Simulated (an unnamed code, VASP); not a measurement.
## Two plane-wave programs on Te2W

```
CELL_PARAMETERS angstrom
3.50984 0.00000 0.00000
-1.75492 3.03961 0.00000
0.00000 0.00000 32.00000
ATOMIC_POSITIONS crystal
W 0.00000 0.00000 0.50000
Te 0.33333 0.66667 0.55700
Te 0.33333 0.66667 0.44300
```

The cell was built by a generator and needn't be a form met in nature.

Alike in both runs: functional PBE; dispersion D3(BJ); k mesh 6 × 6 × 1; occupations gaussian, width 0.1 eV; no spin polarisation.

The unnamed code relaxed the structure, and its values are those at the end. VASP's run is a single point on that final structure, the one shown.

```csv
,VASP,unnamed code
version,VASP 6.6.1,unnamed code
potentials or method,"VASP PAW PBE potentials, release 64 (W_sv, Te)","scalar-relativistic, plane waves, PAW"
plane-wave cutoff (eV),520,420
valence electrons in the cell,26,46
```

```csv
,VASP,unnamed code,unnamed code less VASP
gap on the k mesh at the Fermi level (eV),1.19,1.20,+0.005
least direct gap on the mesh (eV),1.19,1.20,+0.005
rms of the force components (eV/Å),0.008,0.000,-0.0080
```

The functional is the same, so the differences come from potentials, cutoffs and numerics. The two sets of potentials don't hold the same shells in valence. The unnamed code warned: «dispersion_switch_in_reach».

Caveats: spin-orbit coupling is left out, which moves the levels of the heavy elements. PBE gaps usually lie below the measured ones, often by a third to a half.

Time and hardware:

- unnamed code: 81 s of wall time on 1 thread of an Arm Neoverse V1, started by `dft run input.yaml --threads 1 --pin off --max-ram 3072MiB --backend cpu --events-out ev --progress --plain --runs-dir out`.

Each time is that of a single run on a host shared with other jobs, which can slow it. The unnamed code's time covers its whole relaxation, of 9 steps. The unnamed code was a development build. These times show the scale of the cost.
